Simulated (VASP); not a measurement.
# Zr2SnSb3 (P1) in VASP: single point with PBEsol

Aim: the single point of Zr2SnSb3 with PBEsol.

Everything below comes from runs of VASP 6.6.1. Logs are shortened: lines on timing, memory, paths and dates and some standing lists are left out, and cuts for length are marked.

### 1 The crystal as given

The typed cell holds 6 atoms: a = 4.184 Å, b = 4.142 Å, c = 8.857 Å, α = 94.40°, β = 86.15°, γ = 91.52°.

The cell was built by a generator and needn't be a form met in nature.

### 2 Single point, PBEsol

INCAR

```
  PREC = Accurate
  ENCUT = 520
  EDIFF = 1E-6
  ISMEAR = -1
  SIGMA = 0.0561
  LREAL = F
  LASPH = T
  NELM = 100
  ALGO = Normal
  ISIF = 2
  LWAVE = F
  LCHARG = F
  GGA = PS
  NBANDS = 36
```

KPOINTS

```
Automatic mesh
0
Gamma
  4 4 2
  0.5 0 0
```

POSCAR

```
Zr2SnSb3
1.0
    4.1816697600     -0.0526922600      0.1368302400
   -0.0526922600      4.1389491700     -0.1555492500
    0.3020064000     -0.3433226900      8.8455913300
Sn Zr Sb
1 2 3
Direct
    0.0059120000      0.0202850000      0.0063630000
    0.0097160000      0.4982980000      0.7268390000
    0.5172800000      0.0180250000      0.2636060000
    0.4877820000      0.5003060000      0.9927120000
    0.9578010000      0.5210520000      0.3942420000
    0.4844750000      0.9976520000      0.6139960000
```

Potentials or basis: VASP PAW PBE potentials, release 64 (Sn_d, Zr_sv, Sb).

The run is started by

```
> cat potpaw_PBE.64/Sn_d/POTCAR potpaw_PBE.64/Zr_sv/POTCAR potpaw_PBE.64/Sb/POTCAR > POTCAR
> mpirun -np 1 vasp_std > vasp.out
```

OUTCAR:

```text
PREC = Accurate
   ENCUT = 520
   EDIFF = 1E-6
   ISMEAR = -1
   LREAL = F
   LASPH = T
   NELM = 100
   ISIF = 2
   GGA = PS

 ion  position               nearest neighbor table
   1  0.006  0.020  0.006-   4 2.80   3 2.96   4 2.98   4 2.99   4 3.02   2 3.16   3 3.23   2 3.29

   2  0.010  0.498  0.727-   5 2.98   6 2.98   6 3.01   4 3.10   6 3.14   1 3.16   4 3.19   1 3.29
                             6 3.31
   3  0.517  0.018  0.264-   1 2.96   5 2.97   4 3.10   6 3.10   5 3.13   1 3.23   4 3.25   5 3.27
                             5 3.29
   4  0.488  0.500  0.993-   1 2.80   1 2.98   1 2.99   1 3.02   3 3.10   2 3.10   2 3.19   3 3.25

   5  0.958  0.521  0.394-   3 2.97   2 2.98   3 3.13   3 3.27   6 3.27   3 3.29   6 3.51   6 3.51

   6  0.484  0.998  0.614-   2 2.98   2 3.01   3 3.10   2 3.14   5 3.27   2 3.31   5 3.51   5 3.51

  LATTYP: Found a triclinic cell.
 ALAT       =     4.1422062087
 B/A-ratio  =     1.4024305817
 C/A-ratio  =     2.1383294848
 COS(alpha) =     0.0062484469
 COS(beta)  =     0.0766665632
 COS(gamma) =     0.6939428664

  Lattice vectors:

 A1 = (  -0.0526922600,   4.1389491700,  -0.1555492500)
 A2 = (   4.1289775000,   4.0862569100,  -0.0187190100)
 A3 = (  -0.3020064000,   0.3433226900,  -8.8455913300)

Analysis of symmetry for initial positions (statically):
=====================================================================
 Subroutine PRICEL returns:
 Original cell was already a primitive cell.

 Routine SETGRP: Setting up the symmetry group for a
 triclinic supercell.

 Subroutine GETGRP returns: Found  1 space group operations
 (whereof  1 operations were pure point group operations)
 out of a pool of  2 trial point group operations.

The static configuration has the point symmetry C_1 .

Analysis of symmetry for dynamics (positions and initial velocities):
=====================================================================
 Subroutine PRICEL returns:
 Original cell was already a primitive cell.

 Routine SETGRP: Setting up the symmetry group for a
 triclinic supercell.

 Subroutine GETGRP returns: Found  1 space group operations
 (whereof  1 operations were pure point group operations)
 out of a pool of  2 trial point group operations.

The dynamic configuration has the point symmetry C_1 .

[... 89 lines left out ...]
   ISTART =      0    job   : 0-new  1-cont  2-samecut
   ICHARG =      2    charge: 1-file 2-atom 10-const
   ISPIN  =      1    spin polarized calculation?
   LNONCOLLINEAR =      F non collinear calculations
   LSORBIT =      F    spin-orbit coupling
   LASPH  =      T    aspherical Exc in radial PAW
   ENCUT  =  520.0 eV  38.22 Ry    6.18 a.u.   7.78  7.70 16.47*2*pi/ulx,y,z
   NELM   =    100;   NELMIN=  2; NELMDL= -5     # of ELM steps
   EDIFF  = 0.1E-05   stopping-criterion for ELM
   LREAL  =      F    real-space projection
[... 7 lines left out ...]
   TEBEG  =    0.0;   TEEND  =   0.0 temperature during run
   PSTRESS=    0.0 pullay stress
   NELECT =      53.0000    total number of electrons
   NUPDOWN=      -1.0000    fix difference up-down
   EMIN   =  10.00;   EMAX   =-10.00  energy-range for DOS
   EFERMI =   0.00;   METHOD = LEGACY
   ISMEAR =    -1;   SIGMA  =   0.06  broadening in eV -4-tet -1-fermi 0-gaus
   EFERMI_NEDOS =   21; number of points for ismear=-14 and -15
   IALGO  =     38    algorithm
   IMIX   =      4    mixing-type and parameters
     AMIX     =   0.40;   BMIX     =  1.00
     AMIX_MAG =   1.60;   BMIX_MAG =  1.00
  volume/ion in A,a.u.               =      25.45       171.73
  Fermi-wavevector in a.u.,A,eV,Ry     =   1.150544  2.174213 18.010729  1.323751
  Thomas-Fermi vector in A             =   2.287207
   LORBIT       =      0    0 simple, 1 ext, 2 COOP (PROOUT), +10 PAW based schemes
   GGA     = PS    functional components
   LHFCALC =     F    Hartree Fock is set to
   AEXX    =    0.0000 exact exchange contribution
   IVDW    =     0    specifies the selected vdW correction
   LEPSILON=     F    determine dielectric tensor
   LRPA    =     F    only Hartree local field effects (RPA)
 non-spin polarized calculation
  energy-cutoff  :      520.00
  volume of cell :      152.68
 maximum number of plane-waves:      4127
   NGX = 15   NGY = 15   NGZ = 33

 number of electron      53.0000007 magnetization

 Free energy of the ion-electron system (eV)
  ---------------------------------------------------
  ext. energy  EPLUGINS =         0.00000000
  ---------------------------------------------------
  free energy    TOTEN  =       -38.88798350 eV

  energy without entropy =      -38.86068984  energy(sigma->0) =      -38.87433667

 E-fermi :   8.4114     XC(G=0): -10.6179

 val. band max:        8.3740696193   @ k =   0.1250   0.0000   0.5000
 cond. band min:       8.4221677845   @ k =   0.1250   0.2500   0.5000
 fundamental gap:      0.0480981652
 Fermi energy:         8.4113943158

 k-point     1 :       0.1250    0.0000   -0.0000
  band No.  band energies     occupation
      1     -40.8674      2.00000
      2     -40.8212      2.00000
      3     -18.9555      2.00000
      4     -18.9003      2.00000
      5     -18.8902      2.00000
      6     -18.8743      2.00000
[... 613 lines left out ...]
     35      11.7245      0.00000
     36      12.3328      0.00000

------------------------ aborting loop because EDIFF is reached ----------------------------------------

  FORCE on cell =-STRESS in cart. coord.  units (eV):
  Direction    XX          YY          ZZ          XY          YZ          ZX
  --------------------------------------------------------------------------------------
  -------------------------------------------------------------------------------------
  Total       -5.5677657     -5.2104916     -3.9322002      1.8939661      2.2551412     -2.0824628
  in kB      -58.4252695    -54.6762183    -41.2624866     19.8743056     23.6642919    -21.8522940
  external PRESSURE =     -51.4546582 kB  Pullay stress =       0.0000000 kB

 VOLUME and BASIS-vectors are now :
 -----------------------------------------------------------------------------
  energy-cutoff  :      520.00
  volume of cell :      152.68
      direct lattice vectors                 reciprocal lattice vectors
     4.181669760 -0.052692260  0.136830240     0.239437519  0.002745016 -0.008068340
    -0.052692260  4.138949170 -0.155549250     0.002745015  0.241991627  0.009298667
     0.302006400 -0.343322690  8.845591330    -0.003655528  0.004212948  0.113338991

 POSITION                                       TOTAL-FORCE (eV/Angst)
 -----------------------------------------------------------------------------------
      0.02557      0.08146      0.05394        -0.201016     -0.476092     -0.285058
      0.23388      1.81238      6.35314        -0.672395      0.184072      0.789723
      2.24176     -0.04315      2.39973        -0.792481     -0.344336      0.146581
      2.31319      1.70422      8.77005         0.552010      0.503550      0.073714
      4.09682      1.97079      3.53731         0.582477      0.287508     -0.579661
      2.15878      3.89290      5.34226         0.531405     -0.154702     -0.145299
 -----------------------------------------------------------------------------------
    total drift:                                0.000454      0.000670     -0.000016

  FREE ENERGIE OF THE ION-ELECTRON SYSTEM (eV)
  ---------------------------------------------------
  free  energy   TOTEN  =       -38.8879835026 eV

  energy  without entropy=      -38.8606898435  energy(sigma->0) =      -38.87433667
```

OSZICAR:

```text
N       E                     dE             d eps       ncg     rms          rms(c)
DAV:   1     0.564863149025E+03    0.56486E+03   -0.22806E+04  1152   0.150E+03
DAV:   2     0.273146551334E+02   -0.53755E+03   -0.52097E+03  1248   0.442E+02
DAV:   3    -0.336149482519E+02   -0.60930E+02   -0.59379E+02  1492   0.141E+02
DAV:   4    -0.404417539200E+02   -0.68268E+01   -0.67694E+01  1984   0.342E+01
DAV:   5    -0.407519236229E+02   -0.31017E+00   -0.30979E+00  1636   0.715E+00    0.143E+01
DAV:   6    -0.389561125206E+02    0.17958E+01   -0.77542E+00  1436   0.103E+01    0.494E+00
DAV:   7    -0.389113229518E+02    0.44790E-01   -0.74401E-01  1736   0.387E+00    0.284E+00
DAV:   8    -0.388899986132E+02    0.21324E-01   -0.80152E-02  1468   0.142E+00    0.503E-01
DAV:   9    -0.388888405157E+02    0.11581E-02   -0.23878E-02  1512   0.702E-01    0.252E-01
DAV:  10    -0.388879198038E+02    0.92071E-03   -0.50204E-03  1484   0.324E-01    0.133E-01
DAV:  11    -0.388879949654E+02   -0.75162E-04   -0.97110E-04  1692   0.174E-01    0.303E-02
DAV:  12    -0.388879878429E+02    0.71225E-05   -0.50491E-05  1464   0.407E-02    0.175E-02
DAV:  13    -0.388879838547E+02    0.39883E-05   -0.11582E-05  1680   0.183E-02    0.447E-03
DAV:  14    -0.388879835026E+02    0.35210E-06   -0.79679E-07   760   0.471E-03
   1 F= -.38887984E+02 E0= -.38874337E+02  d E =-.272937E-01
```

stdout:

```text
POSCAR found type information on POSCAR SnZrSb
 POSCAR found :  3 types and       6 ions
 scaLAPACK will be used
 -----------------------------------------------------------------------------
|                                                                             |
|                                                                             |
|     You enforced a specific xc type in the INCAR file but a different       |
|     I HOPE YOU KNOW WHAT YOU ARE DOING!                                     |
|                                                                             |
 -----------------------------------------------------------------------------

 LDA part: xc-table for (Slater+PW92), standard interpolation
 POSCAR, INCAR and KPOINTS ok, starting setup
 FFT: planning ... GRIDC
 FFT: planning ... GRID_SOFT
 FFT: planning ... GRID
 WAVECAR not read
 entering main loop
```

Run time: 67 s. Hardware: 1 thread of Intel Xeon Platinum 8375C at 2.90GHz (Ice Lake), shared host; peak memory 0.3 GiB.

What came out:

```
Free energy            : -38.8880 eV
Pressure               : -5.1 GPa
Largest force          : 1.053 eV/Å
Band gap on the k mesh : none (metal or under the smearing width)
```

Forces on the atoms (eV/Å):
```
Sn  -0.201 -0.476 -0.285
Zr  -0.672  0.184  0.790
Zr  -0.792 -0.344  0.147
Sb   0.552  0.504  0.074
Sb   0.582  0.288 -0.580
Sb   0.531 -0.155 -0.145
```

Stress tensor (GPa, compression positive):
```
-5.84  1.99 -2.19
 1.99 -5.47  2.37
-2.19  2.37 -4.13
```

Caveat: the k mesh is coarse (spacing up to 0.38 Å⁻¹), so the values aren't converged; the PAW data sets were made with another functional, which shifts forces and pressure a little.
